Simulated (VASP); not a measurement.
Input of a VASP 6.6.1 run:

Contents of INCAR:

```
SYSTEM = MoSeS
PREC = Accurate
ENCUT = 600
EDIFF = 1E-7
ISMEAR = 0
SIGMA = 0.03
LREAL = .False.
LASPH = .True.
NELM = 150
ALGO = Normal
ISIF = 3
LWAVE = .False.
LCHARG = .False.
ISPIN = 2
MAGMOM = 1 0 0
LORBIT = 11
LMAXMIX = 4
GGA = PE
IBRION = 2
NSW = 90
EDIFFG = -0.005
AMIX = 0.2
BMIX = 1E-4
AMIX_MAG = 0.8
BMIX_MAG = 1E-4
LATTICE_CONSTRAINTS = .TRUE. .TRUE. .FALSE.
```

The input KPOINTS:

```
Automatic mesh
0
Gamma
  12 12 1
  0 0 0
```

Contents of POSCAR:

```
MoSeS                                   
1.0
    3.2523569328      0.0000000000      0.0000000000
   -1.6261784664      2.8166237259      0.0000000000
    0.0000000000      0.0000000000     21.2290008000
  Mo              S               Se            
     1     1     1
Direct
     0.0000000000000000    0.0000000000000000    0.5028114914314554
     0.3333333300000021    0.6666666699999979    0.5747513062907269
     0.3333333300000021    0.6666666699999979    0.4224372022778177
```

Potentials or basis: VASP PAW PBE potentials, release 64 (Mo_sv, S, Se).

Launch:

```console
$ cat potpaw_PBE.64/Mo_sv/POTCAR potpaw_PBE.64/S/POTCAR potpaw_PBE.64/Se/POTCAR > POTCAR
$ mpirun -np 1 vasp_std > vasp.out
```

(1) Predict the net moment.

(2) Estimate the relaxed cell.

(3) Predict the space group after relaxing (to 0.05 Å).

Answers

(1) 0.00 μB per cell.

(2) a = 3.251 Å, b = 3.251 Å, c = 21.229 Å, α = 90.00°, β = 90.00°, γ = 120.00°.

(3) P3m1 (No. 156).

The PBE cell relaxation behind this (3 atoms in its input) took 8.5 min (wall time) on one MPI rank of AMD EPYC 7R13 (Zen 3). The host was shared with other jobs.
